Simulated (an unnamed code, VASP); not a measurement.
**WSeS (1T WSSe monolayer) in two plane-wave programs**

Wanted: the spread between two codes on one cell, functional and k mesh. Of the first pair: The structure shown is the start of the unnamed-code relaxation below; VASP solves that cell, so the two are compared at the walk's first step.

Method: plane waves, with VASP 6.6.1 beside it; PBE, in the unnamed code.

## Step 1: Starting point

The cell holds 3 atoms: 1 W, 1 S and 1 Se. Its edges and angles: a = 3.766 Å, b = 3.766 Å, c = 16.160 Å, α = 90.0°, β = 90.0°, γ = 120.0°. As first built, before any earlier steps moved the atoms or strained the cell (in the runner's words): own sheet built from covalent radii; start for a relaxation. Vacuum lies along c.

## Step 2: unnamed code: relaxation, PBE

The unnamed code runs on its default PAW (the set named soft_2) files.

The two programs are compared at the cell with which this relaxation starts, whose forces are those of its first step.

The input, input.yaml:

```yaml
crystal:
  lattice:
    - [3.76614, 0.0, 0.0]
    - [-1.88307, 3.261573, 0.0]
    - [0.0, 0.0, 16.16]
  atoms:
    - { symbol: W, position: [0.0, 0.0, 0.50516045] }
    - { symbol: S, position: [0.33333333, 0.66666667, 0.59523231] }
    - { symbol: Se, position: [0.66666667, 0.33333333, 0.39960724] }
kpoints:
  mp_grid: { grid: [5, 5, 1] }
scf:
  occupations: { method: fermi_dirac, width: 0.05 }
  max_iter: 100
hamiltonian:
  xc: pbe
relax:
  adjacent_minimum: "off"
  f_tol: 0.05
  max_steps: 40
  cell: { fix: [c, alpha, beta] }
```

Run with:

```sh
dft run input.yaml --threads 4 --pin off --max-ram 10240MiB --backend cpu --events-out ev --progress --plain --runs-dir out
```

Numbers of over 12 decimals in the logs are rounded to 6 here.

What it wrote:

```text
Engine: dft, aarch64-unknown-linux-gnu
Pseudopotentials: kind: paw
Pseudopotential: W, paw, valence charge 14, recommended cutoff 420 eV (normal), W.paw
Pseudopotential: S, paw, valence charge 6, recommended cutoff 420 eV (normal), S.paw
Pseudopotential: Se, paw, valence charge 16, recommended cutoff 420 eV (normal), Se.paw
Functional definition: PBE
  parameter kappa = 0.804
  parameter beta = 0.066725
  exchange = pbe_x(kappa = kappa, mu = beta*pi^2/3)
  correlation = pbe_c(beta = beta)
Crystal: 3 atoms, lattice volume = 198.502 Å³
Basis set: ecut = 420 eV, 3907 PW (Γ), exchange–correlation on 54×54×240 points (8 copies of the dense FFT grid, shifted against one another)
Bands: 22, of which v1, the nominal top of the filled ones, is band 18 counted from 1 (17 counted from 0)
Symmetry: 6 space group operations
Space group: P3m1 (ITA 156), of the structure as read, at distance tolerance 5.8e-5 Å
k-points: 5 of 25 (time reversal used)
Non-local potential: W, projectors of the file, l = 0: 3, l = 1: 2, l = 2: 2, l = 3: 1
Non-local potential: S, projectors of the file, l = 0: 2, l = 1: 2, l = 2: 2
Non-local potential: Se, projectors of the file, l = 0: 2, l = 1: 2, l = 2: 3, l = 3: 1
PAW form: soft (Blöchl's): semilocal exchange-correlation on the pseudo side does not see the compensation charge
PAW one-centre angular grid: W, 590 points (default); XC on 64 Gauss nodes
PAW one-centre angular grid: S, 110 points (default); XC on 64 Gauss nodes
PAW one-centre angular grid: Se, 590 points (default); XC on 64 Gauss nodes
Initial density: superposition of atomic densities (neutral atoms: chi_scale 0, normalization atom), corrected by the library's trained network
Initial wavefunctions: pseudopotential atomic-orbital guess
Functional: x = pbe(κ = 0.804, μ = 0.219515), c = pbe(β = 0.066725)
SCF iter   1: F=—  HF=-16755.838900 eV  |F-HF|=—  |Δ(HF+E_count)|=         —  Δρ=4.17e-3  dr2=2.98e-2  ethr=1.77e-3  ⟨swp⟩=7.0  Hψ=532  notcnv=0
preconditioner: auto → LDOS  [insulator: Δε(μ)=0.145 eV  Ē_g=6.664 eV  σ=0.050 eV  W_gap=0.62  n_scr=28 (ndim 8)  ℏωp=11.2 eV  f_vac=0.607  D(μ)=1.92/eV (n_scr^D=6)  ε∞_Penn≈3.8  β→1.0]
SCF iter   2: F=—  HF=-16755.839046 eV  |F-HF|=—  |Δ(HF+E_count)|=   1.46e-4  Δρ=1.33e-3  dr2=8.37e-3  ethr=8.27e-5  ⟨swp⟩=2.0  Hψ=210  notcnv=0
SCF iter   3: F=—  HF=-16755.838081 eV  |F-HF|=—  |Δ(HF+E_count)|=   9.65e-4  Δρ=3.99e-4  dr2=6.84e-4  ethr=2.33e-5  ⟨swp⟩=2.0  Hψ=131  notcnv=0
SCF iter   4: F=—  HF=-16755.838062 eV  |F-HF|=—  |Δ(HF+E_count)|=   1.84e-5  Δρ=1.29e-4  dr2=3.08e-5  ethr=1.90e-6  ⟨swp⟩=2.2  Hψ=129  notcnv=0
SCF iter   5: F=—  HF=-16755.838045 eV  |F-HF|=—  |Δ(HF+E_count)|=   1.70e-5  Δρ=2.36e-5  dr2=1.88e-6  ethr=8.56e-8  ⟨swp⟩=2.2  Hψ=172  notcnv=0
SCF iter   6: F=—  HF=-16755.838046 eV  |F-HF|=—  |Δ(HF+E_count)|=   6.27e-7  Δρ=8.33e-6  dr2=2.72e-7  ethr=5.21e-9  ⟨swp⟩=2.0  Hψ=150  notcnv=0
SCF iter   7: F=-16755.838046 eV  HF=-16755.838046 eV  |F-HF|=2.24e-8  |Δ(HF+E_count)|=   1.46e-7  Δρ=1.98e-6  dr2=7.34e-9  ethr=2.78e-10  ⟨swp⟩=5.0  Hψ=402  notcnv=0
SCF 1 converged in 7 iterations: F = -16755.838046 eV  dr2 = 7.34e-9
  greatest PAW one-centre occupation: 1.000 electrons in one spin orbital (limit 2), on the Se atom at site 2 (counted from 0), in its partial waves of l = 2
relax step   1: F+E_penalty+E_count = -16755.83804624 eV  Δ(F+E_penalty+E_count) = +0.000e0 eV  max|allowed force component| = 2.049e0 eV/Å  Δτ_max = 0.0000 Å  P = -6.920 GPa  Ω = 198.502 Å³  fix = [c, alpha, beta]  reactions: c -5.149 GPa  (7 SCF iters, dr2 threshold 1.00e-7 eV, accepted)
[...]
relax step   5: F+E_penalty+E_count = -16757.20338559 eV  Δ(F+E_penalty+E_count) = -4.278e-3 eV  max|allowed force component| = 1.323e-1 eV/Å  Δτ_max = 0.0564 Å  P = +0.207 GPa  Ω = 143.763 Å³  energy of the carried Pulay correction = +2.397e-3 eV  fix = [c, alpha, beta]  reactions: c -0.384 GPa  (8 SCF iters, dr2 threshold 3.00e-7 eV, accepted)
[...]
relax step   6: F+E_penalty+E_count = -16757.20968017 eV  Δ(F+E_penalty+E_count) = -6.295e-3 eV  max|allowed force component| = 1.582e-2 eV/Å  Δτ_max = 0.0265 Å  P = -0.037 GPa  Ω = 147.065 Å³  energy of the carried Pulay correction = +2.231e-3 eV  fix = [c, alpha, beta]  reactions: c +0.050 GPa  (7 SCF iters, dr2 threshold 3.00e-7 eV, accepted)
[...]
relax step   7: F+E_penalty+E_count = -16757.20987595 eV  Δ(F+E_penalty+E_count) = -1.958e-4 eV  max|allowed force component| = 2.050e-3 eV/Å  Δτ_max = 0.0039 Å  P = +0.000 GPa  Ω = 146.578 Å³  energy of the carried Pulay correction = +2.255e-3 eV  fix = [c, alpha, beta]  reactions: c -0.001 GPa  (7 SCF iters, dr2 threshold 1.60e-8 eV, accepted)
[...]
relax step   8: F+E_penalty+E_count = -16757.20828737 eV  Δ(F+E_penalty+E_count) = +1.589e-3 eV  max|allowed force component| = 1.599e-3 eV/Å  Δτ_max = 0.0000 Å  P = -0.001 GPa  Ω = 146.578 Å³  fix = [c, alpha, beta]  reactions: c +0.001 GPa  stress off target by 2.03e-3 GPa on what of the cell is left free  SCF on the basis re-selected at this cell (its energy is not comparable with the rows above)  (8 SCF iters)
basis re-selected at this cell: Δ(F+E_penalty+E_count) = +1.589e-3 eV, ΔP = -0.002 GPa vs the last step (what re-selecting the basis moved, of the pressure what is left beyond the Pulay correction that the steps carried, after the strain that the cell walked since its last selection, with what the two solves' SCF thresholds leave and, on support functions, any second-order correction that the steps lacked; it is no measure of the basis error at this ecutwfc). The dense FFT grid was sized anew with the basis: this SCF ran on 24×24×120 points, the steps before it on 27×27×120, so part of this shift can come from that change (see relax.cell in the input reference). [rest of the remark cut]
SCF converged after 8 iterations
Free energy (F): -16757.208287 eV
Harris-Foulkes:  -16757.208287 eV  (|F-HF|=1.09e-11)
Internal energy: -16757.206958 eV  (E = F + TS)
E sigma→0 (E₀):  -16757.207623 eV
Entropy (-TS):   -0.001329 eV (-0.443 meV/atom)
Fermi energy:    1.954478 eV
--- Per-component energies (eV) ---
  E_band       = -899.037724
  E_kinetic    = 676.056867
  E_local      = -20993.492740  (includes V_loc(G=0)·N_el)
  E_nonlocal   = -565.670511
  E_hartree    = 10160.263022
  E_xc         = -468.136353
  E_vxc        = -424.288952  (∫ρ·V_xc dr)
  E_paw        = -11074.690011  (= ΣΔE_a)
  E_vpaw       = 87.832029  (= ΣTr[D̂ρ^β])
  E_aug_tail   = -0.000672  (compensation charges beyond the density's cutoff)
  E_ewald      = 5508.463442
  E_smearing   = -0.001329  (= −TS)
  E_closure    = 0.000000  (closes the sum)
  Σ components = -16757.208287   (vs F -16757.208287, Δ=0.00e0)
--- Forces (eV/Å), atoms counted from 1 ---
  atom   1  W     -0.00000000     0.00000000    -0.00159896
  atom   2  S      0.00000000    -0.00000000     0.00131307
  atom   3  Se    -0.00000000    -0.00000000     0.00028701
  max |Σ_I F_I| component: 1.11e-6 eV/Å
--- Stress (GPa, compression-positive) ---
       -0.002033       0.000000      -0.000000
        0.000000      -0.002033       0.000000
       -0.000000       0.000000       0.000641
  P = ⅓ Tr σ = -0.0011 GPa (-0.011 kbar)
--- Relaxed structure (7 steps of the walk, 7 accepted, 1 SCFs on fresh bases) ---
  F+E_penalty+E_count = -16757.20828737 eV   max|allowed force component| = 1.599e-3 eV/Å   (the final SCF, on the basis selected at the relaxed cell)
  cell:  # Å, volume = 146.5782 Å³
    - [3.236299, 0, 0]
    - [-1.618149, 2.802717, 0]
    - [0, 0, 16.16]
  atoms:
    - { symbol: W, position: [1.2922735894671029e-19, 0, 0.505567] }
    - { symbol: S, position: [0.333333, 0.666667, 0.599797] }
    - { symbol: Se, position: [0.666667, 0.333333, 0.394636] }
```

Elapsed: 4.8 s, on 4 threads of Arm Neoverse V2, shared host; peak memory 0.46 GiB.

The column dr2 measures how far the density is from self-consistency, as an energy; F and HF (Harris–Foulkes) agree once it is small.

## Step 3: VASP: single point, PBE, start cell, pair 1

The same cell, functional, mesh and smearing now go to VASP, with its own data sets.

Lines of VASP's logs that name or quote its potential files are left out.

The input, INCAR:

```
SYSTEM = WSeS
PREC = Accurate
ENCUT = 520
EDIFF = 1E-06
NELM = 120
ISMEAR = -1
SIGMA = 0.05
LREAL = .FALSE.
ALGO = Normal
GGA = PE
NBANDS = 15
LASPH = .TRUE.
LORBIT = 11
LWAVE = .FALSE.
LCHARG = .FALSE.
ISIF = 2
GGA_COMPAT = .FALSE.
EFERMI = MIDGAP
```

The input, POSCAR:

```
WSeS
1.0
    3.7661400000      0.0000000000      0.0000000000
   -1.8830700000      3.2615730000      0.0000000000
    0.0000000000      0.0000000000     16.1600000000
W S Se
1 1 1
Direct
    0.0000000000      0.0000000000      0.5051604579
    0.3333333333      0.6666666667      0.5952323020
    0.6666666667      0.3333333333      0.3996072401
```

The input, KPOINTS:

```
Automatic mesh
0
Gamma
5 5 1
0 0 0
```

PAW data sets: W, S and Se (PBE family, release 64).

Run with:

```sh
mpirun -np 1 vasp_std
```

What it wrote:

```text
[banner, memory and clock lines left out]
running    1 mpi-ranks, on    1 nodes
 distrk:  each k-point on    1 cores,    1 groups
 distr:  one band on    1 cores,    1 groups

 POSCAR found type information on POSCAR W S Se
 POSCAR found :  3 types and       3 ions
 LDA part: xc-table for (Slater+PW92), standard interpolation
 POSCAR, INCAR and KPOINTS ok, starting setup
 FFT: planning ... GRIDC
 FFT: planning ... GRID_SOFT
 FFT: planning ... GRID
 WAVECAR not read
 entering main loop
       N       E                     dE             d eps       ncg     rms          rms(c)
DAV:   1     0.106580668344E+03    0.10658E+03   -0.59275E+03   150   0.874E+02
DAV:   2    -0.928032070446E+01   -0.11586E+03   -0.10906E+03   246   0.161E+02
DAV:   3    -0.223174501198E+02   -0.13037E+02   -0.12850E+02   213   0.618E+01
DAV:   4    -0.226346239732E+02   -0.31717E+00   -0.31646E+00   192   0.114E+01
DAV:   5    -0.226418878773E+02   -0.72639E-02   -0.72626E-02   214   0.166E+00    0.140E+01
DAV:   6    -0.208837176218E+02    0.17582E+01   -0.71660E+00   200   0.170E+01    0.633E+00
DAV:   7    -0.205684835681E+02    0.31523E+00   -0.22201E+00   192   0.110E+01    0.439E+00
DAV:   8    -0.204290131711E+02    0.13947E+00   -0.34673E-01   206   0.439E+00    0.419E-01
DAV:   9    -0.204287009916E+02    0.31218E-03   -0.27844E-02   206   0.120E+00    0.256E-01
DAV:  10    -0.204278904435E+02    0.81055E-03   -0.12399E-03   228   0.210E-01    0.166E-01
DAV:  11    -0.204272099974E+02    0.68045E-03   -0.14605E-03   206   0.201E-01    0.329E-02
DAV:  12    -0.204271564646E+02    0.53533E-04   -0.12814E-04   220   0.743E-02    0.451E-02
DAV:  13    -0.204271481471E+02    0.83175E-05   -0.13571E-05   221   0.205E-02    0.243E-02
DAV:  14    -0.204271507444E+02   -0.25973E-05   -0.10828E-04   178   0.544E-02    0.148E-02
DAV:  15    -0.204271828317E+02   -0.32087E-04   -0.15840E-05   192   0.245E-02    0.224E-02
DAV:  16    -0.204272334405E+02   -0.50609E-04   -0.85697E-06   199   0.151E-02    0.589E-03
DAV:  17    -0.204272563242E+02   -0.22884E-04   -0.36600E-06   206   0.109E-02    0.778E-03
DAV:  18    -0.204272817597E+02   -0.25435E-04   -0.19948E-06   175   0.931E-03    0.364E-03
DAV:  19    -0.204272992831E+02   -0.17523E-04   -0.71596E-07   175   0.591E-03    0.349E-03
DAV:  20    -0.204273087639E+02   -0.94808E-05   -0.27537E-07   152   0.286E-03    0.176E-03
DAV:  21    -0.204273141819E+02   -0.54180E-05   -0.22108E-07   167   0.283E-03    0.851E-04
DAV:  22    -0.204273158135E+02   -0.16316E-05   -0.56737E-08   152   0.151E-03    0.554E-04
DAV:  23    -0.204273166617E+02   -0.84821E-06   -0.34414E-08   159   0.731E-04
   1 F= -.20427317E+02 E0= -.20419419E+02  d E =-.157957E-01
```

From OUTCAR (step 3):

```text
ion  position               nearest neighbor table
   1  0.000  0.000  0.505-   2 2.62   2 2.62   2 2.62   3 2.76   3 2.76   3 2.76
   2  0.333  0.667  0.595-   1 2.62   1 2.62   1 2.62
   3  0.667  0.333  0.400-   1 2.76   1 2.76   1 2.76

  LATTYP: Found a hexagonal cell.
 ALAT       =     3.7661400000
 C/A-ratio  =     4.2908654484

 Subroutine GETGRP returns: Found  6 space group operations
 (whereof  6 operations were pure point group operations)

The static configuration has the point symmetry C_3v.

 Found      5 irreducible k-points:

   k-points           NKPTS =      5   k-points in BZ     NKDIM =      5   number of bands    NBANDS=     15

   dimension x,y,z NGX =    28 NGY =   28 NGZ =  120
   dimension x,y,z NGXF=    56 NGYF=   56 NGZF=  240

   ENCUT  =  520.0 eV  38.22 Ry    6.18 a.u.   7.00  7.00 30.05*2*pi/ulx,y,z

   NELECT =      18.0000    total number of electrons

 k-points in reciprocal lattice and weights: Automatic mesh
   0.00000000  0.00000000  0.00000000       0.040
   0.20000000  0.00000000  0.00000000       0.240
   0.40000000  0.00000000  0.00000000       0.240
   0.20000000  0.20000000  0.00000000       0.240
   0.40000000  0.20000000  0.00000000       0.240

 average (electrostatic) potential at core
       1 -48.9890       2 -93.8458       3 -60.4747

 E-fermi :  -2.0027

 k-point     1 :       0.0000    0.0000    0.0000
  band No.  band energies     occupation
    ...
      6      -3.8601      2.00000
      7      -2.7079      2.00000
      8      -2.7079      2.00000
      9      -2.5635      1.99997
     10      -2.5635      1.99997
     11      -1.9253      0.35069
     12       0.7648      0.00000
     13       0.7648      0.00000
     14       1.4401      0.00000
     15       2.8494      0.00000

 k-point     2 :       0.2000    0.0000    0.0000
  band No.  band energies     occupation
    ...
      5      -5.4123      2.00000
      6      -4.7731      2.00000
      7      -3.6540      2.00000
      8      -3.5718      2.00000
      9      -2.5630      1.99997
     10      -1.6531      0.00184
     11      -1.2798      0.00000
     12       0.0678      0.00000
     13       0.6399      0.00000
     14       2.6037      0.00000
    ...

 k-point     3 :       0.4000    0.0000    0.0000
  band No.  band energies     occupation
    ...
      5      -5.3876      2.00000
      6      -5.3622      2.00000
      7      -4.2647      2.00000
      8      -3.8434      2.00000
      9      -2.8576      2.00000
     10      -1.5288      0.00015
     11      -1.1844      0.00000
     12       0.8378      0.00000
     13       0.9435      0.00000
     14       2.2405      0.00000
    ...

  Total       -9.9017406     -9.9017411     -6.5771551      0.0000000      0.0000000      0.0000000
  in kB      -79.9203184    -79.9203226    -53.0864573      0.0000000      0.0000000      0.0000000
  external PRESSURE =     -70.9756994 kB  Pullay stress =       0.0000000 kB

  energy-cutoff  :      520.00
  volume of cell :      198.50
      direct lattice vectors                 reciprocal lattice vectors
     3.766140000  0.000000000  0.000000000     0.265523852  0.153300263  0.000000000
    -1.883070000  3.261573000  0.000000000     0.000000000  0.306600527  0.000000000
     0.000000000  0.000000000 16.160000000     0.000000000  0.000000000  0.061881188

 POSITION                                       TOTAL-FORCE (eV/Angst)
 -----------------------------------------------------------------------------------
      0.00000      0.00000      8.16339         0.000000     -0.000000      0.069411
     -0.00000      2.17438      9.61895         0.000000     -0.000000     -2.112588
      1.88307      1.08719      6.45765        -0.000000      0.000000      2.043177
 -----------------------------------------------------------------------------------
    total drift:                               -0.000000     -0.000000      0.000083

  FREE ENERGIE OF THE ION-ELECTRON SYSTEM (eV)
  ---------------------------------------------------
  free  energy   TOTEN  =       -20.4273166617 eV

  energy  without entropy=      -20.4115209496  energy(sigma->0) =      -20.41941881

 total charge
# of ion       s       p       d       tot
------------------------------------------
    1        0.484   0.412   3.673   4.569
    2        1.354   2.256   0.000   3.610
    3        1.476   2.223   0.034   3.734
--------------------------------------------------
tot          3.314   4.892   3.707  11.913

[... 2 further parts left out ...]
```

## Step 4: Comparison

Known differences besides the potentials themselves: the data sets hold 36 valence electrons in the unnamed code (on its default PAW (the set named soft_2) files) and 18 in VASP; the cutoff is 420 eV in the unnamed code and 520 eV in VASP. Total energies have different zeros and are not compared.

Forces (eV/Å; atoms numbered as in POSCAR):

```csv
atom,"unnamed code x, y, z","VASP x, y, z"
W1,"0.000, 0.000, 0.058","0.000, 0.000, 0.069"
S2,"0.000, 0.000, -2.049","0.000, 0.000, -2.113"
Se3,"0.000, 0.000, 1.991","0.000, 0.000, 2.043"
```

The forces differ by 28 meV/Å r.m.s., which is 2.8 % of the r.m.s. force of 0.980 eV/Å (both taken over all components). Where the cell holds vacuum, a pressure given here is an average over it and none of the material.

## Step 5: unnamed code: relaxation, PBE

This run makes the geometry at which the two programs are then compared.

The structure compared here is the end of the unnamed-code relaxation.

This is the run of step 2 again, met here at its other cell.

## Step 6: VASP: single point, PBE, cell relaxed in part, pair 2

The same cell, functional, mesh and smearing now go to VASP, with its own data sets.

Edit INCAR of step 3 so:

```diff
@@ -2,3 +2,3 @@
 PREC = Accurate
-ENCUT = 520
+ENCUT = 600
 EDIFF = 1E-06
```

The input, POSCAR:

```
WSeS
1.0
    3.2362989085      0.0000000000      0.0000000000
   -1.6181494543      2.8027170690      0.0000000000
    0.0000000000      0.0000000000     16.1600000000
W S Se
1 1 1
Direct
    0.0000000000      0.0000000000      0.5055673527
    0.3333333333      0.6666666667      0.5997966266
    0.6666666667      0.3333333333      0.3946360207
```

KPOINTS is that of step 3.

Run with:

```sh
mpirun -np 1 vasp_std
```

What it wrote:

```text
[... set-up lines as in an earlier step ...]
 entering main loop
       N       E                     dE             d eps       ncg     rms          rms(c)
DAV:   1     0.124680348749E+03    0.12468E+03   -0.71270E+03   150   0.105E+03
DAV:   2    -0.108678078105E+02   -0.13555E+03   -0.12625E+03   238   0.193E+02
DAV:   3    -0.229320351374E+02   -0.12064E+02   -0.11905E+02   220   0.640E+01
DAV:   4    -0.231498981476E+02   -0.21786E+00   -0.21758E+00   171   0.105E+01
[...]
DAV:  20    -0.218650389304E+02   -0.68711E-05   -0.23638E-07   153   0.243E-03    0.106E-02
DAV:  21    -0.218650417462E+02   -0.28158E-05   -0.14114E-07   138   0.183E-03    0.419E-03
DAV:  22    -0.218650426813E+02   -0.93504E-06   -0.46135E-08   145   0.989E-04
   1 F= -.21865043E+02 E0= -.21864452E+02  d E =-.118177E-02
```

Hardware: 1 MPI rank of Intel Xeon Platinum 8259CL at 2.50GHz (Skylake/Cascade Lake), shared host.

OUTCAR, selected parts (step 6):

```text
  Total       -0.2164358     -0.2164358     -0.1705489      0.0000000      0.0000000     -0.0000000
  in kB       -2.3657583     -2.3657583     -1.8641900      0.0000000      0.0000000     -0.0000000
  external PRESSURE =      -2.1985689 kB  Pullay stress =       0.0000000 kB

 POSITION                                       TOTAL-FORCE (eV/Angst)
 -----------------------------------------------------------------------------------
      0.00000      0.00000      8.16997         0.000000      0.000000      0.004493
     -0.00000      1.86848      9.69271        -0.000000      0.000000     -0.051762
      1.61815      0.93424      6.37732         0.000000     -0.000000      0.047269
 -----------------------------------------------------------------------------------
    total drift:                                0.000000     -0.000000      0.000001

  FREE ENERGIE OF THE ION-ELECTRON SYSTEM (eV)
  ---------------------------------------------------
  free  energy   TOTEN  =       -21.8650426813 eV

  energy  without entropy=      -21.8638609110  energy(sigma->0) =      -21.86445180

[... 1 part as in an earlier step ...]

[... 2 further parts left out ...]
[key lines of the parts left out:]
E-fermi :  -0.5929
```

(Continued in part 2 of 2.)

[Lines on the potential files, build, host, timing and source positions are cut from VASP's logs without a mark.]

[Logs are printed without paths, hosts, clocks, repeated set-up lines and the standing remarks that a program may print on its own settings, such as how far it seeks lower states.]

[Hosts, paths, dates, database ids (printed as entryN), source tags and the programs' standing remarks are cut or masked in the printed files.]

[VASP runs that did not converge can be left out without a line of their own.]
